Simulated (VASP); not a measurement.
These are r2SCAN meta-GGA, VASP's PBE PAW potentials (set 64) (plane waves; VASP) values and carry that method's errors.

VASP input:

### POSCAR
```
As
1
    5.1540008713    -1.7949817480     0.5062078969
    5.1540008713     1.7949817480     0.5062078969
    4.2370897176     0.0000000000     3.4769236663
As
2
Direct
  0.2116450813   0.2116450813   0.2116450813
  0.7883549187   0.7883549187   0.7883549187
```

File KPOINTS:
```
Automatic mesh
0
Gamma
8 8 8
0 0 0
```

INCAR:
```
ALGO = Normal
EDIFF = 1E-6
EDIFFG = -0.01
ENCUT = 520
IBRION = 2
ISIF = 3
ISMEAR = 0
LASPH = T
LCHARG = F
LMAXMIX = 4
LMIXTAU = T
LREAL = F
LWAVE = F
METAGGA = R2SCAN
NELM = 100
NSW = 60
PREC = Accurate
SIGMA = 0.05
SYSTEM = As
```

POTCAR, in this order: As (PBE.64 set). Program: vasp_std.

The run wrote:

OSZICAR:
```
       N       E                     dE             d eps       ncg     rms          rms(c)
DAV:   1     0.137335045405E+02    0.13734E+02   -0.42955E+03  1170   0.923E+02
DAV:   2    -0.293895528892E+02   -0.43123E+02   -0.41885E+02  1762   0.122E+02
DAV:   3    -0.310092797059E+02   -0.16197E+01   -0.16158E+01  1392   0.300E+01
DAV:   4    -0.310191961406E+02   -0.99164E-02   -0.99141E-02  1472   0.257E+00
DAV:   5    -0.310192395643E+02   -0.43424E-04   -0.43424E-04  1370   0.152E-01    0.360E+00
DAV:   6    -0.294685420235E+02    0.15507E+01   -0.24583E-01  1192   0.455E+00    0.236E+00
DAV:   7    -0.289397878483E+02    0.52875E+00   -0.37313E-01  1190   0.490E+00    0.436E-01
DAV:   8    -0.293028683126E+02   -0.36308E+00   -0.10748E-01  1176   0.292E+00    0.222E-01
DAV:   9    -0.292851991665E+02    0.17669E-01   -0.15491E-01  1194   0.310E+00    0.106E-01
DAV:  10    -0.293829126082E+02   -0.97713E-01   -0.40365E-02  1173   0.193E+00    0.115E-01
DAV:  11    -0.293948555929E+02   -0.11943E-01   -0.10469E-03  1232   0.338E-01    0.803E-02
DAV:  12    -0.294153072266E+02   -0.20452E-01   -0.93067E-03  1180   0.950E-01    0.264E-02
DAV:  13    -0.294157276792E+02   -0.42045E-03   -0.41871E-04  1229   0.243E-01    0.159E-02
DAV:  14    -0.294157387842E+02   -0.11105E-04   -0.44327E-06  1487   0.197E-02    0.162E-02
DAV:  15    -0.294157765551E+02   -0.37771E-04   -0.10335E-05  1251   0.345E-02    0.166E-02
DAV:  16    -0.294157842850E+02   -0.77298E-05   -0.14289E-06  1020   0.155E-02    0.153E-02
DAV:  17    -0.294157856337E+02   -0.13487E-05   -0.26644E-05  1188   0.620E-02    0.422E-02
DAV:  18    -0.294157944052E+02   -0.87715E-05   -0.15379E-05  1173   0.448E-02    0.394E-02
DAV:  19    -0.294157974651E+02   -0.30599E-05   -0.22478E-06  1161   0.148E-02    0.227E-02
DAV:  20    -0.294157973733E+02    0.91835E-07   -0.40348E-07   595   0.752E-03
   1 F= -.29415797E+02 E0= -.29415797E+02  d E =-.294158E+02
```

**OUTCAR**
```
------------------------ aborting loop because EDIFF is reached ----------------------------------------
  FORCE on cell =-STRESS in cart. coord.  units (eV):
  Direction    XX          YY          ZZ          XY          YZ          ZX
  --------------------------------------------------------------------------------------
  Total       -0.0026675      0.0025484      0.0020515      0.0000000     -0.0000000     -0.0016099
  in kB       -0.0754652      0.0720969      0.0580395      0.0000000     -0.0000000     -0.0455450
  external PRESSURE =       0.0182237 kB  Pullay stress =       0.0000000 kB
  volume of cell :       56.63
      direct lattice vectors                 reciprocal lattice vectors
     5.154000871 -1.794981748  0.506207897     0.110202071 -0.278554364 -0.134295747
     5.154000871  1.794981748  0.506207897     0.110202071  0.278554364 -0.134295747
     4.237089718  0.000000000  3.476923666    -0.032088802  0.000000000  0.326715006
 POSITION                                       TOTAL-FORCE (eV/Angst)
 -----------------------------------------------------------------------------------
      3.07840      0.00000      0.95015        -0.006025      0.000000     -0.001860
     11.46669      0.00000      3.53919         0.006025      0.000000      0.001860
 -----------------------------------------------------------------------------------
    total drift:                               -0.000000     -0.000000     -0.000000
  FREE ENERGIE OF THE ION-ELECTRON SYSTEM (eV)
  ---------------------------------------------------
  free  energy   TOTEN  =       -29.4157973733 eV

  energy  without entropy=      -29.4157973733  energy(sigma->0) =      -29.41579737

 reached required accuracy - stopping structural energy minimisation
```
(Selected blocks of OUTCAR.)

The cell began as As in the a7 structure (grey arsenic), but an earlier relaxation drove its layers apart and changed the volume by +32 %. What is run here is a stack of nearly separate layers, not bulk grey arsenic. The small forces and stress don't show that it is the lowest minimum. The start is the result of an earlier pass.
